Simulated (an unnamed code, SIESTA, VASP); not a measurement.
ZnCu₂SnS₄ (I-4, 8 atoms in the cell) computed with different codes at matched settings

Self-consistent single point.

```yaml
crystal:
  lattice:
    - [-2.63860, 2.63860, 5.27809]
    - [2.63860, -2.63860, 5.27809]
    - [2.63860, 2.63860, -5.27809]
  atoms:
    - { symbol: Zn, position: [0.75000, 0.25000, 0.50000] }
    - { symbol: Cu, position: [0.00000, 0.00000, 0.00000] }
    - { symbol: Cu, position: [0.25000, 0.75000, 0.50000] }
    - { symbol: Sn, position: [0.50000, 0.50000, 0.00000] }
    - { symbol: S, position: [0.36432, 0.37124, 0.47758] }
    - { symbol: S, position: [0.62876, 0.10634, 0.99308] }
    - { symbol: S, position: [0.89366, 0.88674, 0.52242] }
    - { symbol: S, position: [0.11326, 0.63568, 0.00692] }
```

Shared settings, as the unnamed code writes them: kpoints.mp_grid.grid = 5 5 5; magnetization.spin_orbit = true; scf.occupations.method = fermi_dirac; scf.occupations.width = 0.05 eV. Potentials and cutoffs stand in the table.

```json
[
 {"code": "VASP", "model": "PBE, spin-orbit coupling, VASP's PBE PAW potentials (set 64)", "pressure (GPa)": "8.95", "largest force (eV/Å)": "0.347", "gap on the mesh (eV)": "0.491", "cutoff": "300 eV"},
 {"code": "SIESTA", "model": "GGA PBE with spin-orbit coupling, numerical atomic orbitals DZP, PseudoDojo PBE fully relativistic norm-conserving potentials (rewritten from UPF to PSML)", "pressure (GPa)": "–", "largest force (eV/Å)": "0.614", "gap on the mesh (eV)": "0.755", "cutoff": "grid 400 Ry"},
 {"code": "unnamed code", "model": "PBE with spin-orbit coupling, PAW files", "pressure (GPa)": "9.60", "largest force (eV/Å)": "0.395", "gap on the mesh (eV)": "–", "cutoff": "default"}
]
```

A dash marks a value that a program does not give, or that is left out as unsure.

No gap is tabulated for the unnamed code: it is not read from that output, or partly filled or unconverged empty levels leave it unsure.

Gaps are read on the mesh.

The spread over the programs that give each value: pressure within 0.65 GPa; largest force within 0.267 eV/Å; gap on the mesh within 0.264 eV.

SIESTA uses small atom-centred bases, whose incompleteness enters pressures, forces and empty levels differently from a plane-wave cutoff. The unnamed code's pressure is given at a fixed set of plane waves, as the other plane-wave codes print theirs; with its correction for the finite basis it is 9.67 GPa. In the force vectors, SIESTA (by 0.248) lies more than 0.08 eV/Å from the median of the plane-wave programs.

VASP's run is marked for a possible Pulay error in its stress at this cutoff; no cutoff test was made.

The starting cell comes from a database of computed structures (which also holds hypothetical and non-ambient phases and stackings), without a prior relaxation at this level. Its lattice was rescaled by a random factor within 2.5 % of one.

Keys are those of the unnamed code.
